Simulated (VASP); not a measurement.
# PW in VASP: settings compared

Aim: see how the results for PW move with the level of theory and the settings. Levels: PBE, r2SCAN. Tasks: single point.

Program: VASP 6.6.1. These are calculated values, not measurements. Logs are shortened: lines on timing, memory, paths and dates and some standing lists are left out, and cuts for length are marked.

**1. The cell of the first run**

Symmetry: Fm-3m, No. 225, cubic system. Conventional cell: a = 5.126 Å, b = 5.126 Å, c = 5.126 Å, α = 90.00°, β = 90.00°, γ = 90.00°. Within 3.4 Å of W (site symmetry m-3m) lie 6 P at 2.56 Å. Within 3.4 Å of P (site symmetry m-3m) lie 6 W at 2.56 Å.

**2. Single point, PBE (16.84 Å³/atom)**

INCAR

```
PREC = Accurate ; ENCUT = 500
EDIFF = 1E-6 ; ISMEAR = 0
SIGMA = 0.05 ; LREAL = F
LASPH = T ; NELM = 120
ALGO = Normal ; ISIF = 2
LWAVE = F ; LCHARG = T
GGA = PE ; LELF = T
LVHAR = T ; NBANDS = 16
GGA_COMPAT = F
```

KPOINTS

```
Automatic mesh
0
Gamma
  12 12 12
```

POSCAR

```
PW
1.0
    0.0000000000      2.5630036952      2.5630036952
    2.5630036952      0.0000000000      2.5630036952
    2.5630036952      2.5630036952      0.0000000000
W P
1 1
Direct
    0.5000000000      0.5000000000      0.5000000000
    0.0000000000      0.0000000000      0.0000000000
```

Potentials or basis: VASP PAW PBE potentials, release 64 (W_sv, P).

Run with:

```
$ cat potpaw_PBE.64/W_sv/POTCAR potpaw_PBE.64/P/POTCAR > POTCAR
$ mpirun -np 1 vasp_std > vasp.out
```

OUTCAR:

```text
PREC = Accurate
   ENCUT = 500
   EDIFF = 1E-6
   ISMEAR = 0
   LREAL = F
   LASPH = T
   NELM = 120
   ISIF = 2
   GGA = PE

 ion  position               nearest neighbor table
   1  0.500  0.500  0.500-   2 2.56   2 2.56   2 2.56   2 2.56   2 2.56   2 2.56
   2  0.000  0.000  0.000-   1 2.56   1 2.56   1 2.56   1 2.56   1 2.56   1 2.56

  LATTYP: Found a face centered cubic cell.
 ALAT       =     5.1260073904

  Lattice vectors:

 A1 = (   0.0000000000,   2.5630036952,   2.5630036952)
 A2 = (   2.5630036952,   0.0000000000,   2.5630036952)
 A3 = (   2.5630036952,   2.5630036952,   0.0000000000)

Analysis of symmetry for initial positions (statically):
=====================================================================
 Subroutine PRICEL returns:
 Original cell was already a primitive cell.

 Routine SETGRP: Setting up the symmetry group for a
 face centered cubic supercell.

 Subroutine GETGRP returns: Found 48 space group operations
 (whereof 48 operations were pure point group operations)
 out of a pool of 48 trial point group operations.

The static configuration has the point symmetry O_h .

Analysis of symmetry for dynamics (positions and initial velocities):
=====================================================================
 Subroutine PRICEL returns:
 Original cell was already a primitive cell.

 Routine SETGRP: Setting up the symmetry group for a
 face centered cubic supercell.

 Subroutine GETGRP returns: Found 48 space group operations
 (whereof 48 operations were pure point group operations)
 out of a pool of 48 trial point group operations.

The dynamic configuration has the point symmetry O_h .

 Subroutine INISYM returns: Found 48 space group operations
 (whereof 48 operations are pure point group operations),
 and found     1 'primitive' translations

----------------------------------------------------------------------------------------

                                     Primitive cell

  volume of cell :      33.6727

  direct lattice vectors                    reciprocal lattice vectors
     0.000000000  2.563003695  2.563003695    -0.195083605  0.195083605  0.195083605
     2.563003695  0.000000000  2.563003695     0.195083605 -0.195083605  0.195083605
     2.563003695  2.563003695  0.000000000     0.195083605  0.195083605 -0.195083605

  length of vectors
     3.624634586  3.624634586  3.624634586     0.337894715  0.337894715  0.337894715

  position of ions in fractional coordinates (direct lattice)
     0.500000000  0.500000000  0.500000000
     0.000000000  0.000000000  0.000000000

  ion indices of the primitive-cell ions
   primitive index   ion index
                 1           1
                 2           2

----------------------------------------------------------------------------------------

 KPOINTS: Automatic mesh

Automatic generation of k-mesh.
 Grid dimensions read from file:
 generate k-points for:   12   12   12

 Generating k-lattice:

  Cartesian coordinates                     Fractional coordinates (reciprocal lattice)
    -0.016256967  0.016256967  0.016256967     0.083333333  0.000000000  0.000000000
     0.016256967 -0.016256967  0.016256967     0.000000000  0.083333333  0.000000000
     0.016256967  0.016256967 -0.016256967     0.000000000  0.000000000  0.083333333

  Length of vectors
     0.028157893  0.028157893  0.028157893

  Shift w.r.t. Gamma in fractional coordinates (k-lattice)
     0.000000000  0.000000000  0.000000000

 Subroutine IBZKPT returns following result:
 ===========================================

 Found     72 irreducible k-points:

 Following reciprocal coordinates:
            Coordinates               Weight
  0.000000  0.000000  0.000000      1.000000
  0.083333  0.000000  0.000000      8.000000
  0.166667  0.000000  0.000000      8.000000
  0.250000  0.000000  0.000000      8.000000
  0.333333  0.000000  0.000000      8.000000
  0.416667  0.000000  0.000000      8.000000
[... 16 lines left out ...]
  0.500000  0.166667  0.000000     24.000000
 -0.416667  0.166667  0.000000     24.000000
 [... further k-points ...]
   k-points           NKPTS =     72   k-points in BZ     NKDIM =     72   number of bands    NBANDS=     16
   number of dos      NEDOS =    301   number of ions     NIONS =      2
   total plane-waves  NPLWV =  21952
   dimension x,y,z NGX =    28 NGY =   28 NGZ =   28
   dimension x,y,z NGXF=    56 NGYF=   56 NGZF=   56
   ions per type =               1   1
   NGX,Y,Z   is equivalent  to a cutoff of  12.84, 12.84, 12.84 a.u.
   NGXF,Y,Z  is equivalent  to a cutoff of  25.68, 25.68, 25.68 a.u.
 SYSTEM =  unknown system
   PREC   = accura    normal or accurate (medium, high low for compatibility)
   ISTART =      0    job   : 0-new  1-cont  2-samecut
   ICHARG =      2    charge: 1-file 2-atom 10-const
   ISPIN  =      1    spin polarized calculation?
   LNONCOLLINEAR =      F non collinear calculations
   LSORBIT =      F    spin-orbit coupling
   LASPH  =      T    aspherical Exc in radial PAW
   ENCUT  =  500.0 eV  36.75 Ry    6.06 a.u.   6.61  6.61  6.61*2*pi/ulx,y,z
   NELM   =    120;   NELMIN=  2; NELMDL= -5     # of ELM steps
   EDIFF  = 0.1E-05   stopping-criterion for ELM
   LREAL  =      F    real-space projection
   EDIFFG = 0.1E-04   stopping-criterion for IOM
   NSW    =      0    number of steps for IOM
   IBRION =     -1    ionic relax: 0-MD 1-quasi-New 2-CG
   NFREE  =      0    steps in history (QN), initial steepest desc. (CG)
   ISIF   =      2    stress and relaxation
   ISYM   =      2    0-nonsym 1-usesym 2-fastsym
   POTIM  = 0.5000    time-step for ionic-motion
   TEBEG  =    0.0;   TEEND  =   0.0 temperature during run
   PSTRESS=    0.0 pullay stress
   NELECT =      19.0000    total number of electrons
   NUPDOWN=      -1.0000    fix difference up-down
   EMIN   =  10.00;   EMAX   =-10.00  energy-range for DOS
   EFERMI =   0.00;   METHOD = LEGACY
   ISMEAR =     0;   SIGMA  =   0.05  broadening in eV -4-tet -1-fermi 0-gaus
   EFERMI_NEDOS =   21; number of points for ismear=-14 and -15
   IALGO  =     38    algorithm
   IMIX   =      4    mixing-type and parameters
     AMIX     =   0.40;   BMIX     =  1.00
     AMIX_MAG =   1.60;   BMIX_MAG =  1.00
  volume/ion in A,a.u.               =      16.84       113.62
  Fermi-wavevector in a.u.,A,eV,Ry     =   1.352800  2.556421 24.899570  1.830067
  Thomas-Fermi vector in A             =   2.480108
   LORBIT       =      0    0 simple, 1 ext, 2 COOP (PROOUT), +10 PAW based schemes
   GGA     = PE    functional components
   LHFCALC =     F    Hartree Fock is set to
   AEXX    =    0.0000 exact exchange contribution
   IVDW    =     0    specifies the selected vdW correction
   LEPSILON=     F    determine dielectric tensor
   LRPA    =     F    only Hartree local field effects (RPA)
 non-spin polarized calculation
 Gauss-broadening in eV      SIGMA  =   0.05
  energy-cutoff  :      500.00
  volume of cell :       33.67
 maximum number of plane-waves:       881
   NGX = 13   NGY = 13   NGZ = 13

 number of electron      19.0000000 magnetization

 Free energy of the ion-electron system (eV)
  ---------------------------------------------------
  ext. energy  EPLUGINS =         0.00000000
  ---------------------------------------------------
  free energy    TOTEN  =       -17.36880018 eV

  energy without entropy =      -17.36537238  energy(sigma->0) =      -17.36708628

 E-fermi :   9.6660     XC(G=0): -11.9586

 val. band max:        9.6647695933   @ k =   0.3333   0.0000   0.0000
 cond. band min:       9.6798918732   @ k =   0.4167   0.2500   0.0000
 fundamental gap:      0.0151222799
 Fermi energy:         9.6660113151

 k-point     1 :       0.0000    0.0000    0.0000
  band No.  band energies     occupation
      1     -65.1882      2.00000
      2     -29.3429      2.00000
      3     -29.3429      2.00000
      4     -29.3429      2.00000
      5      -4.1650      2.00000
      6       7.4918      2.00000
[... 8 lines left out ...]
     15      17.9934      0.00000
     16      22.4084      0.00000

 k-point     2 :       0.0833    0.0000    0.0000
  band No.  band energies     occupation
      1     -65.1880      2.00000
      2     -29.3502      2.00000
      3     -29.3438      2.00000
      4     -29.3438      2.00000
      5      -4.0436      2.00000
      6       7.0058      2.00000
[... 8 lines left out ...]
     15      18.1942      0.00000
     16      21.6337      0.00000

 k-point     3 :       0.1667    0.0000    0.0000
  band No.  band energies     occupation
      1     -65.1873      2.00000
      2     -29.3699      2.00000
      3     -29.3464      2.00000
      4     -29.3464      2.00000
      5      -3.6881      2.00000
      6       5.8845      2.00000
[... 8 lines left out ...]
     15      18.3115      0.00000
     16      20.8193      0.00000

 k-point     4 :       0.2500    0.0000    0.0000
  band No.  band energies     occupation
      1     -65.1864      2.00000
      2     -29.3967      2.00000
      3     -29.3499      2.00000
      4     -29.3499      2.00000
      5      -3.1267      2.00000
      6       4.5657      2.00000
[... 8 lines left out ...]
     15      18.4367      0.00000
     16      19.2860      0.00000

 k-point     5 :       0.3333    0.0000    0.0000
  band No.  band energies     occupation
      1     -65.1856      2.00000
      2     -29.4233      2.00000
      3     -29.3534      2.00000
      4     -29.3534      2.00000
      5      -2.4166      2.00000
      6       3.2778      2.00000
[... 8 lines left out ...]
     15      17.8185      0.00000
     16      17.8185      0.00000

 k-point     6 :       0.4167    0.0000    0.0000
  band No.  band energies     occupation
      1     -65.1849      2.00000
      2     -29.4427      2.00000
      3     -29.3560      2.00000
      4     -29.3560      2.00000
      5      -1.6913      2.00000
      6       2.2021      2.00000
[... 8 lines left out ...]
     15      16.7264      0.00000
     16      16.7264      0.00000

 k-point     7 :       0.5000    0.0000    0.0000
  band No.  band energies     occupation
      1     -65.1847      2.00000
      2     -29.4498      2.00000
      3     -29.3569      2.00000
      4     -29.3569      2.00000
      5      -1.3204      2.00000
      6       1.7147      2.00000
[... 8 lines left out ...]
     15      16.3473      0.00000
     16      16.3473      0.00000

 k-point     8 :       0.0833    0.0833    0.0000
  band No.  band energies     occupation
      1     -65.1879      2.00000
      2     -29.3498      2.00000
      3     -29.3455      2.00000
      4     -29.3455      2.00000
      5      -4.0052      2.00000
      6       6.6534      2.00000
[... 8 lines left out ...]
     15      18.2853      0.00000
     16      21.4783      0.00000

 k-point     9 :       0.1667    0.0833    0.0000
  band No.  band energies     occupation
      1     -65.1874      2.00000
      2     -29.3644      2.00000
      3     -29.3488      2.00000
      4     -29.3472      2.00000
      5      -3.7342      2.00000
      6       5.7613      2.00000
[... 8 lines left out ...]
     15      18.5364      0.00000
     16      20.2988      0.00000
[... 172 lines left out ...]
 k-point    19 :       0.1667    0.1667    0.0000
  band No.  band energies     occupation
      1     -65.1871      2.00000
      2     -29.3682      2.00000
      3     -29.3527      2.00000
      4     -29.3527      2.00000
      5      -3.5641      2.00000
      6       5.1233      2.00000
[... 8 lines left out ...]
     15      18.9880      0.00000
     16      19.6257      0.00000

 k-point    20 :       0.2500    0.1667    0.0000
  band No.  band energies     occupation
      1     -65.1864      2.00000
      2     -29.3852      2.00000
      3     -29.3572      2.00000
      4     -29.3563      2.00000
      5      -3.1960      2.00000
      6       4.4462      2.00000
[... 8 lines left out ...]
     15      17.9960      0.00000
     16      19.1022      0.00000

 k-point    21 :       0.3333    0.1667    0.0000
  band No.  band energies     occupation
      1     -65.1856      2.00000
      2     -29.4072      2.00000
      3     -29.3611      2.00000
      4     -29.3608      2.00000
      5      -2.6721      2.00000
      6       3.7615      2.00000
[... 8 lines left out ...]
     15      17.5668      0.00000
     16      18.8157      0.00000

 k-point    22 :       0.4167    0.1667    0.0000
  band No.  band energies     occupation
      1     -65.1849      2.00000
      2     -29.4266      2.00000
      3     -29.3665      2.00000
      4     -29.3633      2.00000
      5      -2.0743      2.00000
      6       3.0376      2.00000
[... 8 lines left out ...]
     15      16.6179      0.00000
     16      18.3688      0.00000

 k-point    23 :       0.5000    0.1667    0.0000
  band No.  band energies     occupation
      1     -65.1844      2.00000
      2     -29.4383      2.00000
      3     -29.3719      2.00000
      4     -29.3632      2.00000
      5      -1.5690      2.00000
      6       2.4182      2.00000
[... 8 lines left out ...]
     15      16.9484      0.00000
     16      18.2581      0.00000

 k-point    24 :      -0.4167    0.1667    0.0000
  band No.  band energies     occupation
      1     -65.1844      2.00000
      2     -29.4394      2.00000
      3     -29.3755      2.00000
      4     -29.3609      2.00000
      5      -1.4422      2.00000
      6       2.2478      2.00000
[... 8 lines left out ...]
     15      17.5889      0.00000
     16      18.0922      0.00000

 [... further k-points ...]

------------------------ aborting loop because EDIFF is reached ----------------------------------------

  FORCE on cell =-STRESS in cart. coord.  units (eV):
  Direction    XX          YY          ZZ          XY          YZ          ZX
  --------------------------------------------------------------------------------------
  -------------------------------------------------------------------------------------
  Total       -3.3396486     -3.3396486     -3.3396486     -0.0000000      0.0000000      0.0000000
  in kB     -158.9035738   -158.9035738   -158.9035738     -0.0000000      0.0000000      0.0000000
  external PRESSURE =    -158.9035738 kB  Pullay stress =       0.0000000 kB

 VOLUME and BASIS-vectors are now :
 -----------------------------------------------------------------------------
  energy-cutoff  :      500.00
  volume of cell :       33.67
      direct lattice vectors                 reciprocal lattice vectors
     0.000000000  2.563003695  2.563003695    -0.195083605  0.195083605  0.195083605
     2.563003695  0.000000000  2.563003695     0.195083605 -0.195083605  0.195083605
     2.563003695  2.563003695  0.000000000     0.195083605  0.195083605 -0.195083605

 POSITION                                       TOTAL-FORCE (eV/Angst)
 -----------------------------------------------------------------------------------
      2.56300      2.56300      2.56300        -0.000000      0.000000      0.000000
      0.00000      0.00000      0.00000         0.000000     -0.000000     -0.000000
 -----------------------------------------------------------------------------------
    total drift:                                0.000000      0.000000      0.000000

  FREE ENERGIE OF THE ION-ELECTRON SYSTEM (eV)
  ---------------------------------------------------
  free  energy   TOTEN  =       -17.3688001810 eV

  energy  without entropy=      -17.3653723828  energy(sigma->0) =      -17.36708628
```

It took 53 s on 1 thread of Intel Xeon 8259CL, shared host; peak memory 0.18 GiB.

Results:

- Free energy: -17.3688 eV
- Pressure: -15.9 GPa
- Band gap on the k mesh: zero (an odd number of electrons rules out a gap without spin polarisation)

Caveat: the cell stands under tension; spin-orbit coupling is left out, which moves the levels of the heavy elements.

[end of part 1 of 2]
